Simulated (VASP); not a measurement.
# LiGeN (P6_3mc) in VASP: further runs

One crystal, LiGeN, is run at these levels: PBE; tasks: single point.

All numbers are computed with VASP 6.6.1; they aren't measurements. Logs are shortened: lines on timing, memory, paths and dates and some standing lists are left out, and cuts for length are marked.

## Step 1: Starting point

Symmetry: P6_3mc, No. 186, hexagonal system. The conventional cell has a = 3.007 Å, b = 3.007 Å, c = 9.704 Å, α = 90.00°, β = 90.00°, γ = 120.00°. Around Li (site symmetry 3m) lie 3 N at 2.15 Å. Ge (site symmetry 3m) is surrounded by 3 N at 2.01 Å. N (site symmetry 3m) is surrounded by 3 Ge at 2.01 Å and 3 Li at 2.15 Å.

The cell was built by a generator and needn't be a form met in nature.

## Step 2: Single point, PBE

Contents of INCAR:

```
ALGO = Fast
EDIFF = 1E-5
ENCUT = 520
GGA = PE
ISIF = 2
ISMEAR = 0
LASPH = T
LCHARG = F
LREAL = Auto
LWAVE = F
NELM = 80
PREC = Normal
SIGMA = 0.05
```

Contents of KPOINTS:

```
k-points
0
Gamma
  7 7 2
```

Contents of POSCAR:

```
LiGeN
1.0
    6.0146260000      0.0000000000      0.0000000000
   -1.5036560000      2.6044090000      0.0000000000
    0.0000000000      0.0000000000      9.7041500000
Li Ge N
4 4 4
Direct
    0.0000000000      0.0000000000      0.5029230000
    0.5000000000      0.0000000000      0.5029230000
    0.0000000000      0.0000000000      0.0029230000
    0.5000000000      0.0000000000      0.0029230000
    0.1666665000      0.6666670000      0.2677060000
    0.6666665000      0.6666670000      0.2677060000
    0.3333335000      0.3333330000      0.7677060000
    0.8333335000      0.3333330000      0.7677060000
    0.3333335000      0.3333330000      0.3722870000
    0.8333335000      0.3333330000      0.3722870000
    0.1666665000      0.6666670000      0.8722870000
    0.6666665000      0.6666670000      0.8722870000
```

Potentials or basis: VASP PAW PBE potentials, release 64 (Li_sv, Ge_d, N).

On the command line:

```console
$ cat potpaw_PBE.64/Li_sv/POTCAR potpaw_PBE.64/Ge_d/POTCAR potpaw_PBE.64/N/POTCAR > POTCAR
$ mpirun -np 1 vasp_std > vasp.out
```

OUTCAR:

```text
EDIFF = 1E-5
   ENCUT = 520
   GGA = PE
   ISIF = 2
   ISMEAR = 0
   LASPH = T
   LREAL = Auto
   NELM = 80
   PREC = Normal

 ion  position               nearest neighbor table
   1  0.000  0.000  0.503-  10 2.15  10 2.15   9 2.15
   2  0.500  0.000  0.503-   9 2.15   9 2.15  10 2.15
   3  0.000  0.000  0.003-  11 2.15  11 2.15  12 2.15
   4  0.500  0.000  0.003-  12 2.15  12 2.15  11 2.15
   5  0.167  0.667  0.268-   9 2.01  10 2.01   9 2.01
   6  0.667  0.667  0.268-  10 2.01   9 2.01  10 2.01
   7  0.333  0.333  0.768-  11 2.01  12 2.01  11 2.01
   8  0.833  0.333  0.768-  12 2.01  11 2.01  12 2.01
   9  0.333  0.333  0.372-   5 2.01   6 2.01   5 2.01   2 2.15   2 2.15   1 2.15
  10  0.833  0.333  0.372-   6 2.01   5 2.01   6 2.01   1 2.15   1 2.15   2 2.15
  11  0.167  0.667  0.872-   7 2.01   8 2.01   7 2.01   3 2.15   3 2.15   4 2.15
  12  0.667  0.667  0.872-   8 2.01   7 2.01   8 2.01   4 2.15   4 2.15   3 2.15

  Warning from LATTYP: Monoclinic adjustment (A1->A3, A2->A1, A3->A2)!
  LATTYP: Found a simple orthorhombic cell.
 ALAT       =     3.0073123558
 B/A-ratio  =     1.7320512469
 C/A-ratio  =     3.2268513715

  Lattice vectors:

 A1 = (   1.5036560000,  -2.6044090000,   0.0000000000)
 A2 = (   4.5109700000,   2.6044090000,   0.0000000000)
 A3 = (   0.0000000000,   0.0000000000,   9.7041500000)

Analysis of symmetry for initial positions (statically):
=====================================================================
 Subroutine PRICEL returns following result:

  LATTYP: Found a hexagonal cell.
 ALAT       =     3.0073130000
 C/A-ratio  =     3.2268506803

  Lattice vectors:

 A1 = (   3.0073130000,   0.0000000000,   0.0000000000)
 A2 = (  -1.5036560000,   2.6044090000,   0.0000000000)
 A3 = (   0.0000000000,   0.0000000000,   9.7041500000)

   2 primitive cells build up your supercell.

 Routine SETGRP: Setting up the symmetry group for a
 simple orthorhombic supercell.

 Subroutine GETGRP returns: Found  4 space group operations
 (whereof  2 operations were pure point group operations)
 out of a pool of  8 trial point group operations.

The static configuration has the point symmetry C_1h.
 The point group associated with its full space group is C_2v.

[... 138 lines left out ...]
   ISIF   =      2    stress and relaxation
   ISYM   =      2    0-nonsym 1-usesym 2-fastsym
   POTIM  = 0.5000    time-step for ionic-motion
   TEBEG  =    0.0;   TEEND  =   0.0 temperature during run
   PSTRESS=    0.0 pullay stress
   NELECT =      88.0000    total number of electrons
   NUPDOWN=      -1.0000    fix difference up-down
   EMIN   =  10.00;   EMAX   =-10.00  energy-range for DOS
   EFERMI =   0.00;   METHOD = LEGACY
   ISMEAR =     0;   SIGMA  =   0.05  broadening in eV -4-tet -1-fermi 0-gaus
   EFERMI_NEDOS =   21; number of points for ismear=-14 and -15
   IALGO  =     68    algorithm
   IMIX   =      4    mixing-type and parameters
     AMIX     =   0.40;   BMIX     =  1.00
     AMIX_MAG =   1.60;   BMIX_MAG =  1.00
  volume/ion in A,a.u.               =      12.67        85.49
  Fermi-wavevector in a.u.,A,eV,Ry     =   1.364407  2.578355 25.328695  1.861607
  Thomas-Fermi vector in A             =   2.490726
   LORBIT       =      0    0 simple, 1 ext, 2 COOP (PROOUT), +10 PAW based schemes
   GGA     = PE    functional components
   LHFCALC =     F    Hartree Fock is set to
   AEXX    =    0.0000 exact exchange contribution
   IVDW    =     0    specifies the selected vdW correction
   LEPSILON=     F    determine dielectric tensor
   LRPA    =     F    only Hartree local field effects (RPA)
 non-spin polarized calculation
 RMM-DIIS sequential band-by-band and
 Gauss-broadening in eV      SIGMA  =   0.05
  energy-cutoff  :      520.00
  volume of cell :      152.01
 maximum number of plane-waves:      4134
   NGX = 23   NGY = 11   NGZ = 37

 number of electron      87.9999729 magnetization

 Free energy of the ion-electron system (eV)
  ---------------------------------------------------
  ext. energy  EPLUGINS =         0.00000000
  ---------------------------------------------------
  free energy    TOTEN  =       -62.43774965 eV

  energy without entropy =      -62.43774965  energy(sigma->0) =      -62.43774965

 E-fermi :   4.6630     XC(G=0): -10.2374

 val. band max:        4.4491123033   @ k =   0.2857   0.1429   0.0000
 cond. band min:       5.5921066607   @ k =   0.0000   0.0000   0.0000
 fundamental gap:      1.1429943574
 Fermi energy:         4.6629763653

 k-point     1 :       0.0000    0.0000    0.0000
  band No.  band energies     occupation
      1     -40.8641      2.00000
      2     -40.8640      2.00000
      3     -40.8477      2.00000
      4     -40.8477      2.00000
      5     -19.6025      2.00000
      6     -19.6024      2.00000
[... 1309 lines left out ...]
     51      11.2639      0.00000
     52      11.4297      0.00000

 [... further k-points ...]

------------------------ aborting loop because EDIFF is reached ----------------------------------------

  FORCE on cell =-STRESS in cart. coord.  units (eV):
  Direction    XX          YY          ZZ          XY          YZ          ZX
  --------------------------------------------------------------------------------------
  -------------------------------------------------------------------------------------
  Total        0.0628065      0.0671223      0.0329569     -0.0037376      0.0000000     -0.0000000
  in kB        0.6619724      0.7074607      0.3473614     -0.0393941      0.0000000     -0.0000000
  external PRESSURE =       0.5722648 kB  Pullay stress =       0.0000000 kB

 VOLUME and BASIS-vectors are now :
 -----------------------------------------------------------------------------
  energy-cutoff  :      520.00
  volume of cell :      152.01
      direct lattice vectors                 reciprocal lattice vectors
     6.014626000  0.000000000  0.000000000     0.166261377  0.095991036  0.000000000
    -1.503656000  2.604409000  0.000000000     0.000000000  0.383964270  0.000000000
     0.000000000  0.000000000  9.704150000     0.000000000  0.000000000  0.103048696

 POSITION                                       TOTAL-FORCE (eV/Angst)
 -----------------------------------------------------------------------------------
      0.00000      0.00000      4.88044        -0.000260     -0.000150      0.035598
      3.00731      0.00000      4.88044        -0.000260     -0.000150      0.035598
      0.00000      0.00000      0.02837         0.000260      0.000150      0.035598
      3.00731      0.00000      0.02837         0.000260      0.000150      0.035598
     -0.00000      1.73627      2.59786        -0.000572     -0.000330     -0.019093
      3.00731      1.73627      2.59786        -0.000572     -0.000330     -0.019093
      1.50366      0.86814      7.44993         0.000572      0.000330     -0.019093
      4.51097      0.86814      7.44993         0.000572      0.000330     -0.019093
      1.50366      0.86814      3.61273         0.000918      0.000530     -0.016506
      4.51097      0.86814      3.61273         0.000918      0.000530     -0.016506
     -0.00000      1.73627      8.46480        -0.000918     -0.000530     -0.016506
      3.00731      1.73627      8.46480        -0.000918     -0.000530     -0.016506
 -----------------------------------------------------------------------------------
    total drift:                               -0.000017     -0.000005      0.231936

  FREE ENERGIE OF THE ION-ELECTRON SYSTEM (eV)
  ---------------------------------------------------
  free  energy   TOTEN  =       -62.4377496484 eV

  energy  without entropy=      -62.4377496484  energy(sigma->0) =      -62.43774965
```

It took 5.2 min on 1 thread of Intel Xeon 6975P-C (Granite Rapids), shared host; peak memory 0.29 GiB.

Results:

```yaml
Free_energy: -62.4377 eV
Largest_force: 0.036 eV/Å
Band_gap_on_the_k_mesh: 1.14 eV
```

Forces on the atoms (eV/Å):
```
Li   0.000  0.000  0.036
Li   0.000  0.000  0.036
Li   0.000  0.000  0.036
Li   0.000  0.000  0.036
Ge  -0.001  0.000 -0.019
Ge  -0.001  0.000 -0.019
Ge   0.001  0.000 -0.019
Ge   0.001  0.000 -0.019
N    0.001  0.001 -0.017
N    0.001  0.001 -0.017
N   -0.001 -0.001 -0.017
N   -0.001 -0.001 -0.017
```

Levels at points of the mesh, in eV from the valence-band top:
```
           k point  band 41  band 42  band 43  band 44  band 45  band 46  band 47  band 48
(0.00, 0.00, 0.00)    -1.04    -1.04    -0.84    -0.43     1.14     2.19     2.37     3.52
(0.00, 0.00, 0.50)    -1.05    -1.05    -1.04    -1.04     1.70     1.70     3.09     3.09
```

Caveat: the cutoff is under 1.25 times the usual one of these potentials, so pressure, stress and relaxed cells hold a basis-set (Pulay) error; an odd mesh through Γ misses points on the zone boundary, where band edges often lie. Expect the measured gap to be larger: semilocal functionals such as PBE lack the derivative discontinuity.

## Step 3: Single point, PBE

INCAR is that of step 2.

KPOINTS is that of step 2.

Contents of POSCAR:

```
LiGeN
1.0
    3.0073980000      0.0000000000      0.0000000000
   -3.0073980000      5.2089660000      0.0000000000
    0.0000000000      0.0000000000      9.7088000000
Li Ge N
4 4 4
Direct
    0.0000000000      0.0000000000      0.2051770000
    0.0000000000      0.5000000000      0.2051770000
    0.0000000000      0.0000000000      0.7051770000
    0.0000000000      0.5000000000      0.7051770000
    0.3333330000      0.3333335000      0.4701070000
    0.3333330000      0.8333335000      0.4701070000
    0.6666670000      0.1666665000      0.9701070000
    0.6666670000      0.6666665000      0.9701070000
    0.3333330000      0.3333335000      0.0746890000
    0.3333330000      0.8333335000      0.0746890000
    0.6666670000      0.1666665000      0.5746890000
    0.6666670000      0.6666665000      0.5746890000
```

Potentials or basis: VASP PAW PBE potentials, release 64 (Li_sv, Ge_d, N).

On the command line:

```console
$ cat potpaw_PBE.64/Li_sv/POTCAR potpaw_PBE.64/Ge_d/POTCAR potpaw_PBE.64/N/POTCAR > POTCAR
$ mpirun -np 1 vasp_std > vasp.out
```

OUTCAR:

```text
EDIFF = 1E-5
   ENCUT = 520
   GGA = PE
   ISIF = 2
   ISMEAR = 0
   LASPH = T
   LREAL = Auto
   NELM = 80
   PREC = Normal

 ion  position               nearest neighbor table
   1  0.000  0.000  0.205-  10 2.15   9 2.15  10 2.15
   2  0.000  0.500  0.205-   9 2.15  10 2.15   9 2.15
   3  0.000  0.000  0.705-  11 2.15  12 2.15  11 2.15
   4  0.000  0.500  0.705-  12 2.15  11 2.15  12 2.15
   5  0.333  0.333  0.470-  12 2.01  11 2.01  11 2.01
   6  0.333  0.833  0.470-  11 2.01  12 2.01  12 2.01
   7  0.667  0.167  0.970-  10 2.01   9 2.01   9 2.01
   8  0.667  0.667  0.970-   9 2.01  10 2.01  10 2.01
   9  0.333  0.333  0.075-   8 2.01   7 2.01   7 2.01   2 2.15   1 2.15   2 2.15
  10  0.333  0.833  0.075-   7 2.01   8 2.01   8 2.01   1 2.15   2 2.15   1 2.15
  11  0.667  0.167  0.575-   6 2.01   5 2.01   5 2.01   3 2.15   4 2.15   3 2.15
  12  0.667  0.667  0.575-   5 2.01   6 2.01   6 2.01   4 2.15   3 2.15   4 2.15

  LATTYP: Found a simple orthorhombic cell.
 ALAT       =     3.0073980000
 B/A-ratio  =     1.7320507628
 C/A-ratio  =     3.2283056649

  Lattice vectors:

 A1 = (   3.0073980000,   0.0000000000,   0.0000000000)
 A2 = (   0.0000000000,   5.2089660000,   0.0000000000)
 A3 = (   0.0000000000,   0.0000000000,   9.7088000000)

Analysis of symmetry for initial positions (statically):
=====================================================================
 Subroutine PRICEL returns following result:

  LATTYP: Found a hexagonal cell.
 ALAT       =     3.0073980000
 C/A-ratio  =     3.2283056649

  Lattice vectors:

 A1 = (   3.0073980000,   0.0000000000,   0.0000000000)
 A2 = (  -1.5036990000,   2.6044830000,   0.0000000000)
 A3 = (   0.0000000000,   0.0000000000,   9.7088000000)

   2 primitive cells build up your supercell.

 Routine SETGRP: Setting up the symmetry group for a
 simple orthorhombic supercell.

[... 167 lines left out ...]
   IVDW    =     0    specifies the selected vdW correction
   LEPSILON=     F    determine dielectric tensor
   LRPA    =     F    only Hartree local field effects (RPA)
 non-spin polarized calculation
 RMM-DIIS sequential band-by-band and
 Gauss-broadening in eV      SIGMA  =   0.05
  energy-cutoff  :      520.00
  volume of cell :      152.09
 maximum number of plane-waves:      4136
   NGX = 11   NGY = 23   NGZ = 37

 number of electron      87.9999626 magnetization

 Free energy of the ion-electron system (eV)
  ---------------------------------------------------
  ext. energy  EPLUGINS =         0.00000000
  ---------------------------------------------------
  free energy    TOTEN  =       -62.43774892 eV

  energy without entropy =      -62.43774892  energy(sigma->0) =      -62.43774892

 E-fermi :   4.7370     XC(G=0): -10.2347

 val. band max:        4.4468862438   @ k =   0.1429   0.2857   0.0000
 cond. band min:       5.5895799419   @ k =   0.0000   0.0000   0.0000
 fundamental gap:      1.1426936981
 Fermi energy:         4.7369740386

 k-point     1 :       0.0000    0.0000    0.0000
  band No.  band energies     occupation
      1     -40.8870      2.00000
      2     -40.8869      2.00000
      3     -40.8706      2.00000
      4     -40.8706      2.00000
      5     -19.6017      2.00000
      6     -19.6016      2.00000
[... 1309 lines left out ...]
     51       9.5302      0.00000
     52       9.5303      0.00000

 [... further k-points ...]

------------------------ aborting loop because EDIFF is reached ----------------------------------------

  FORCE on cell =-STRESS in cart. coord.  units (eV):
  Direction    XX          YY          ZZ          XY          YZ          ZX
  --------------------------------------------------------------------------------------
  -------------------------------------------------------------------------------------
  Total       -0.1818286     -0.1931041     -0.2623213      0.0000000      0.0000000      0.0000000
  in kB       -1.9154238     -2.0342016     -2.7633519      0.0000000      0.0000000      0.0000000
  external PRESSURE =      -2.2376591 kB  Pullay stress =       0.0000000 kB

 VOLUME and BASIS-vectors are now :
 -----------------------------------------------------------------------------
  energy-cutoff  :      520.00
  volume of cell :      152.09
      direct lattice vectors                 reciprocal lattice vectors
     3.007398000  0.000000000  0.000000000     0.332513355  0.191976680  0.000000000
    -3.007398000  5.208966000  0.000000000     0.000000000  0.191976680  0.000000000
     0.000000000  0.000000000  9.708800000     0.000000000  0.000000000  0.102999341

 POSITION                                       TOTAL-FORCE (eV/Angst)
 -----------------------------------------------------------------------------------
      0.00000      0.00000      1.99202        -0.000000     -0.000400     -0.010994
     -1.50370      2.60448      1.99202        -0.000000     -0.000400     -0.010994
      0.00000      0.00000      6.84642         0.000000      0.000400     -0.010994
     -1.50370      2.60448      6.84642        -0.000000      0.000400     -0.010994
     -0.00000      1.73632      4.56417        -0.000000      0.000663      0.002569
     -1.50370      4.34081      4.56417         0.000000      0.000663      0.002569
      1.50370      0.86816      9.41857        -0.000000     -0.000663      0.002569
      0.00000      3.47264      9.41857         0.000000     -0.000663      0.002569
     -0.00000      1.73632      0.72514         0.000000      0.001114      0.008424
     -1.50370      4.34081      0.72514         0.000000      0.001114      0.008424
      1.50370      0.86816      5.57954        -0.000000     -0.001114      0.008424
      0.00000      3.47264      5.57954        -0.000000     -0.001114      0.008424
 -----------------------------------------------------------------------------------
    total drift:                                0.000005     -0.000014     -0.047372

  FREE ENERGIE OF THE ION-ELECTRON SYSTEM (eV)
  ---------------------------------------------------
  free  energy   TOTEN  =       -62.4377489210 eV

  energy  without entropy=      -62.4377489210  energy(sigma->0) =      -62.43774892
```

stdout:

```text
POSCAR found type information on POSCAR LiGeN
 POSCAR found :  3 types and      12 ions
 scaLAPACK will be used
 LDA part: xc-table for (Slater+PW92), standard interpolation
 POSCAR, INCAR and KPOINTS ok, starting setup
 FFT: planning ... GRIDC
 FFT: planning ... GRID_SOFT
 FFT: planning ... GRID
 WAVECAR not read
 entering main loop
WARNING in EDDRMM: call to ZHEGV failed, returncode =   8  4      8
WARNING in EDDRMM: call to ZHEGV failed, returncode =   8  4     16
```

Wall time 6.4 min (1 thread of Intel Xeon 6975P-C (Granite Rapids), shared host); peak memory 0.28 GiB.

What came out:

```
Free energy            : -62.4377 eV
Largest force          : 0.011 eV/Å
Band gap on the k mesh : 1.14 eV
```

Forces on the atoms (eV/Å):
```
Li   0.000  0.000 -0.011
Li   0.000  0.000 -0.011
Li   0.000  0.000 -0.011
Li   0.000  0.000 -0.011
Ge   0.000  0.001  0.003
Ge   0.000  0.001  0.003
Ge   0.000 -0.001  0.003
Ge   0.000 -0.001  0.003
N    0.000  0.001  0.008
N    0.000  0.001  0.008
N    0.000 -0.001  0.008
N    0.000 -0.001  0.008
```

Levels at points of the mesh, in eV from the valence-band top:
| k point | band 42 | band 43 | band 44 | band 45 | band 46 | band 47 |
| --- | --- | --- | --- | --- | --- | --- |
| (0.00, 0.00, 0.00) | -1.04 | -0.84 | -0.43 | 1.14 | 2.19 | 2.37 |
| (0.00, 0.00, 0.50) | -1.05 | -1.04 | -1.04 | 1.70 | 1.70 | 3.09 |

Caveat: the cutoff is under 1.25 times the usual one of these potentials, so pressure, stress and relaxed cells hold a basis-set (Pulay) error; an odd mesh through Γ misses points on the zone boundary, where band edges often lie.
